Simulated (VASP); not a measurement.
# LaPt3 (Pm-3m) in VASP: notebook

Runs on LaPt3. Level: r2SCAN. Tasks: single point.

Everything below comes from runs of VASP 6.6.1. Logs are shortened: lines on timing, memory, paths and dates and some standing lists are left out, and cuts for length are marked.

## 1. The cell of the first run

It takes space group Pm-3m (No. 221, cubic). Conventional cell: a = 4.215 Å, b = 4.215 Å, c = 4.215 Å, α = 90.00°, β = 90.00°, γ = 90.00°. Within 3.9 Å of La (site symmetry m-3m) lie 12 Pt at 2.98 Å. Within 3.9 Å of Pt (site symmetry 4/mmm) lie 4 La at 2.98 Å and 8 Pt at 2.98 Å.

## 2. Single point, r2SCAN

POSCAR reads:

```
LaPt3
1.0
    4.2148078521      0.0000000000      0.0000000000
    0.0000000000      4.2148078521      0.0000000000
    0.0000000000      0.0000000000      4.2148078521
La Pt
1 3
Direct
    0.0000000000      0.0000000000      0.0000000000
    0.0000000000      0.5000000000      0.5000000000
    0.5000000000      0.0000000000      0.5000000000
    0.5000000000      0.5000000000      0.0000000000
```

INCAR.step1 reads:

```
SYSTEM = LaPt3
PREC = Accurate
ENCUT = 520
ISMEAR = -1
SIGMA = 0.05
LREAL = .FALSE.
LASPH = .TRUE.
NELM = 80
NBANDS = 28
GGA = PE
ALGO = Normal
EDIFF = 1E-4
LWAVE = .TRUE.
LCHARG = .FALSE.
```

INCAR.step2 reads:

```
SYSTEM = LaPt3
PREC = Accurate
ENCUT = 520
EDIFF = 1E-6
ISMEAR = -1
SIGMA = 0.05
LREAL = .FALSE.
LASPH = .TRUE.
NELM = 80
ALGO = Normal
ISIF = 2
LWAVE = .FALSE.
LCHARG = .FALSE.
METAGGA = R2SCAN
LMIXTAU = .TRUE.
NBANDS = 28
ISTART = 1
```

KPOINTS reads:

```
Automatic mesh
0
G
  5 5 5
  0 0 0
```

Potentials or basis: VASP PAW PBE potentials, release 64 (La, Pt).

On the command line:

```console
$ cat potpaw_PBE.64/La/POTCAR potpaw_PBE.64/Pt/POTCAR > POTCAR
$ cp INCAR.step1 INCAR
$ mpirun -np 1 vasp_std > vasp.out
$ cp INCAR.step2 INCAR
$ mpirun -np 1 vasp_std > vasp.out
```

OUTCAR:

```text
SYSTEM = LaPt3
   PREC = Accurate
   ENCUT = 520
   EDIFF = 1E-6
   ISMEAR = -1
   LREAL = .FALSE.
   LASPH = .TRUE.
   NELM = 80
   ISIF = 2
   METAGGA = R2SCAN
   ISTART = 1

 ion  position               nearest neighbor table
   1  0.000  0.000  0.000-   2 2.98   3 2.98   4 2.98   2 2.98   3 2.98   2 2.98   4 2.98   2 2.98
                             3 2.98   4 2.98   3 2.98   4 2.98
   2  0.000  0.500  0.500-   1 2.98   3 2.98   4 2.98   1 2.98   4 2.98   1 2.98   3 2.98   1 2.98
                             3 2.98   4 2.98   4 2.98   3 2.98
   3  0.500  0.000  0.500-   1 2.98   2 2.98   4 2.98   1 2.98   4 2.98   2 2.98   4 2.98   4 2.98
                             1 2.98   2 2.98   1 2.98   2 2.98
   4  0.500  0.500  0.000-   1 2.98   2 2.98   3 2.98   2 2.98   3 2.98   1 2.98   3 2.98   3 2.98
                             1 2.98   2 2.98   2 2.98   1 2.98

  LATTYP: Found a simple cubic cell.
 ALAT       =     4.2148078521

  Lattice vectors:

 A1 = (   4.2148078521,   0.0000000000,   0.0000000000)
 A2 = (   0.0000000000,   4.2148078521,   0.0000000000)
 A3 = (   0.0000000000,   0.0000000000,   4.2148078521)

Analysis of symmetry for initial positions (statically):
=====================================================================
 Subroutine PRICEL returns:
 Original cell was already a primitive cell.

 Routine SETGRP: Setting up the symmetry group for a
 simple cubic supercell.

 Subroutine GETGRP returns: Found 48 space group operations
 (whereof 48 operations were pure point group operations)
 out of a pool of 48 trial point group operations.

The static configuration has the point symmetry O_h .

Analysis of symmetry for dynamics (positions and initial velocities):
=====================================================================
 Subroutine PRICEL returns:
 Original cell was already a primitive cell.

 Routine SETGRP: Setting up the symmetry group for a
 simple cubic supercell.

 Subroutine GETGRP returns: Found 48 space group operations
 (whereof 48 operations were pure point group operations)
 out of a pool of 48 trial point group operations.

The dynamic configuration has the point symmetry O_h .

 Subroutine INISYM returns: Found 48 space group operations
 (whereof 48 operations are pure point group operations),
 and found     1 'primitive' translations

----------------------------------------------------------------------------------------

                                     Primitive cell

  volume of cell :      74.8744

  direct lattice vectors                    reciprocal lattice vectors
     4.214807852  0.000000000  0.000000000     0.237258740  0.000000000  0.000000000
     0.000000000  4.214807852  0.000000000     0.000000000  0.237258740  0.000000000
     0.000000000  0.000000000  4.214807852     0.000000000  0.000000000  0.237258740

  length of vectors
     4.214807852  4.214807852  4.214807852     0.237258740  0.237258740  0.237258740

  position of ions in fractional coordinates (direct lattice)
     0.000000000  0.000000000  0.000000000
     0.000000000  0.500000000  0.500000000
     0.500000000  0.000000000  0.500000000
     0.500000000  0.500000000  0.000000000

  ion indices of the primitive-cell ions
   primitive index   ion index
                 1           1
                 2           2
                 3           3
                 4           4

----------------------------------------------------------------------------------------

 KPOINTS: Automatic mesh

Automatic generation of k-mesh.
 Grid dimensions read from file:
 generate k-points for:    5    5    5

 Generating k-lattice:

  Cartesian coordinates                     Fractional coordinates (reciprocal lattice)
     0.047451748  0.000000000  0.000000000     0.200000000  0.000000000  0.000000000
     0.000000000  0.047451748  0.000000000     0.000000000  0.200000000  0.000000000
     0.000000000  0.000000000  0.047451748     0.000000000  0.000000000  0.200000000

  Length of vectors
     0.047451748  0.047451748  0.047451748

  Shift w.r.t. Gamma in fractional coordinates (k-lattice)
     0.000000000  0.000000000  0.000000000

 Subroutine IBZKPT returns following result:
 ===========================================

 Found     10 irreducible k-points:

 Following reciprocal coordinates:
            Coordinates               Weight
  0.000000  0.000000  0.000000      1.000000
  0.200000  0.000000  0.000000      6.000000
  0.400000  0.000000  0.000000      6.000000
  0.200000  0.200000  0.000000     12.000000
  0.400000  0.200000  0.000000     24.000000
  0.400000  0.400000  0.000000     12.000000
  0.200000  0.200000  0.200000      8.000000
  0.400000  0.200000  0.200000     24.000000
  0.400000  0.400000  0.200000     24.000000
  0.400000  0.400000  0.400000      8.000000
   k-points           NKPTS =     10   k-points in BZ     NKDIM =     10   number of bands    NBANDS=     28
   number of dos      NEDOS =    301   number of ions     NIONS =      4
   total plane-waves  NPLWV =  32768
   dimension x,y,z NGX =    32 NGY =   32 NGZ =   32
   dimension x,y,z NGXF=    64 NGYF=   64 NGZF=   64
   ions per type =               1   3
   NGX,Y,Z   is equivalent  to a cutoff of  12.62, 12.62, 12.62 a.u.
   NGXF,Y,Z  is equivalent  to a cutoff of  25.24, 25.24, 25.24 a.u.
 SYSTEM =  LaPt3
   PREC   = accura    normal or accurate (medium, high low for compatibility)
   ISTART =      1    job   : 0-new  1-cont  2-samecut
   ICHARG =      0    charge: 1-file 2-atom 10-const
   ISPIN  =      1    spin polarized calculation?
   LNONCOLLINEAR =      F non collinear calculations
   LSORBIT =      F    spin-orbit coupling
   LASPH  =      T    aspherical Exc in radial PAW
   ENCUT  =  520.0 eV  38.22 Ry    6.18 a.u.   7.84  7.84  7.84*2*pi/ulx,y,z
   NELM   =     80;   NELMIN=  2; NELMDL=  0     # of ELM steps
   EDIFF  = 0.1E-05   stopping-criterion for ELM
   LREAL  =      F    real-space projection
   EDIFFG = 0.1E-04   stopping-criterion for IOM
   NSW    =      0    number of steps for IOM
   IBRION =     -1    ionic relax: 0-MD 1-quasi-New 2-CG
   NFREE  =      0    steps in history (QN), initial steepest desc. (CG)
   ISIF   =      2    stress and relaxation
   ISYM   =      2    0-nonsym 1-usesym 2-fastsym
   POTIM  = 0.5000    time-step for ionic-motion
   TEBEG  =    0.0;   TEEND  =   0.0 temperature during run
   PSTRESS=    0.0 pullay stress
   NELECT =      41.0000    total number of electrons
   NUPDOWN=      -1.0000    fix difference up-down
   EMIN   =  10.00;   EMAX   =-10.00  energy-range for DOS
   EFERMI =   0.00;   METHOD = LEGACY
   ISMEAR =    -1;   SIGMA  =   0.05  broadening in eV -4-tet -1-fermi 0-gaus
   EFERMI_NEDOS =   21; number of points for ismear=-14 and -15
   IALGO  =     38    algorithm
   IMIX   =      4    mixing-type and parameters
     AMIX     =   0.40;   BMIX     =  1.00
     AMIX_MAG =   1.60;   BMIX_MAG =  1.00
  volume/ion in A,a.u.               =      18.72       126.32
  Fermi-wavevector in a.u.,A,eV,Ry     =   1.339343  2.530990 24.406654  1.793838
  Thomas-Fermi vector in A             =   2.467742
   LORBIT       =      0    0 simple, 1 ext, 2 COOP (PROOUT), +10 PAW based schemes
   METAGGA = R2SCAN    functional components
   LHFCALC =     F    Hartree Fock is set to
   AEXX    =    0.0000 exact exchange contribution
   IVDW    =     0    specifies the selected vdW correction
   LEPSILON=     F    determine dielectric tensor
   LRPA    =     F    only Hartree local field effects (RPA)
 non-spin polarized calculation
  energy-cutoff  :      520.00
  volume of cell :       74.87
 maximum number of plane-waves:      2030
 NGX is ok and might be reduce to    32
   NGX = 15   NGY = 15   NGZ = 15

 number of electron      41.0000006 magnetization

 Free energy of the ion-electron system (eV)
  ---------------------------------------------------
  ext. energy  EPLUGINS =         0.00000000
  ---------------------------------------------------
  free energy    TOTEN  =      -187.88954359 eV

  energy without entropy =     -187.87061785  energy(sigma->0) =     -187.88008072

 E-fermi :  10.0367     XC(G=0): -13.2428

 val. band max:        9.8878491703   @ k =   0.2000   0.2000   0.2000
 cond. band min:      10.0513855644   @ k =   0.4000   0.4000   0.2000
 fundamental gap:      0.1635363941
 Fermi energy:        10.0366874157

 k-point     1 :       0.0000    0.0000    0.0000
  band No.  band energies     occupation
      1     -22.4457      2.00000
      2      -5.8333      2.00000
      3      -5.8333      2.00000
      4      -5.8333      2.00000
      5       2.4427      2.00000
      6       4.3364      2.00000
[... 20 lines left out ...]
     27      13.8093      0.00000
     28      13.8093      0.00000

 k-point     2 :       0.2000    0.0000    0.0000
  band No.  band energies     occupation
      1     -22.4327      2.00000
      2      -6.0619      2.00000
      3      -5.8618      2.00000
      4      -5.8618      2.00000
      5       3.0037      2.00000
      6       4.7078      2.00000
[... 20 lines left out ...]
     27      13.7644      0.00000
     28      14.1062      0.00000

 k-point     3 :       0.4000    0.0000    0.0000
  band No.  band energies     occupation
      1     -22.4117      2.00000
      2      -6.3974      2.00000
      3      -5.9071      2.00000
      4      -5.9071      2.00000
      5       4.2844      2.00000
      6       5.3878      2.00000
[... 20 lines left out ...]
     27      14.0138      0.00000
     28      14.2435      0.00000

 k-point     4 :       0.2000    0.2000    0.0000
  band No.  band energies     occupation
      1     -22.4218      2.00000
      2      -6.1126      2.00000
      3      -5.9978      2.00000
      4      -5.8879      2.00000
      5       3.4765      2.00000
      6       4.9029      2.00000
[... 144 lines left out ...]
     27      14.1242      0.00000
     28      14.1886      0.00000

 k-point     9 :       0.4000    0.4000    0.2000
  band No.  band energies     occupation
      1     -22.3894      2.00000
      2      -6.2342      2.00000
      3      -6.1833      2.00000
      4      -6.0116      2.00000
      5       4.6700      2.00000
      6       5.0820      2.00000
[... 20 lines left out ...]
     27      14.0730      0.00000
     28      14.1569      0.00000

 k-point    10 :       0.4000    0.4000    0.4000
  band No.  band energies     occupation
      1     -22.3856      2.00000
      2      -6.1529      2.00000
      3      -6.0917      2.00000
      4      -6.0917      2.00000
      5       4.2403      2.00000
      6       4.3926      2.00000
[... 20 lines left out ...]
     27      14.0763      0.00000
     28      14.0940      0.00000

------------------------ aborting loop because EDIFF is reached ----------------------------------------

  FORCE on cell =-STRESS in cart. coord.  units (eV):
  Direction    XX          YY          ZZ          XY          YZ          ZX
  --------------------------------------------------------------------------------------
  -------------------------------------------------------------------------------------
  Total       -0.0153370     -0.0153370     -0.0153370     -0.0000000      0.0000000     -0.0000000
  in kB       -0.3281845     -0.3281845     -0.3281845     -0.0000000      0.0000000     -0.0000000
  external PRESSURE =      -0.3281845 kB  Pullay stress =       0.0000000 kB

 VOLUME and BASIS-vectors are now :
 -----------------------------------------------------------------------------
  energy-cutoff  :      520.00
  volume of cell :       74.87
      direct lattice vectors                 reciprocal lattice vectors
     4.214807852  0.000000000  0.000000000     0.237258740  0.000000000  0.000000000
     0.000000000  4.214807852  0.000000000     0.000000000  0.237258740  0.000000000
     0.000000000  0.000000000  4.214807852     0.000000000  0.000000000  0.237258740

 POSITION                                       TOTAL-FORCE (eV/Angst)
 -----------------------------------------------------------------------------------
      0.00000      0.00000      0.00000         0.000000      0.000000      0.000000
      0.00000      2.10740      2.10740         0.000000      0.000000      0.000000
      2.10740      0.00000      2.10740         0.000000      0.000000      0.000000
      2.10740      2.10740      0.00000         0.000000      0.000000      0.000000
 -----------------------------------------------------------------------------------
    total drift:                                0.000000     -0.000000     -0.000000

  FREE ENERGIE OF THE ION-ELECTRON SYSTEM (eV)
  ---------------------------------------------------
  free  energy   TOTEN  =      -187.8895435922 eV

  energy  without entropy=     -187.8706178491  energy(sigma->0) =     -187.88008072
```

Wall time 52 s (1 thread of Intel Xeon 6975P-C (Granite Rapids), shared host); peak memory 0.19 GiB.

What came out:

* Free energy: -187.8895 eV
* Pressure: 0.0 GPa
* Band gap on the k mesh: zero (an odd number of electrons rules out a gap without spin polarisation)

Levels at points of the mesh, in eV from the Fermi level:
```
           k point  band 17  band 18  band 19  band 20  band 21  band 22  band 23  band 24
(0.00, 0.00, 0.00)    -0.42     0.10     0.10     0.10     2.75     2.75     2.75     3.64
```

Caveat: the PAW data sets were made with another functional, which shifts forces and pressure a little; spin-orbit coupling is left out, which moves the levels of the heavy elements.

(Continued in part 2 of 2.)

The gap in the log of VASP goes by the Fermi energy; the results here count the filled bands.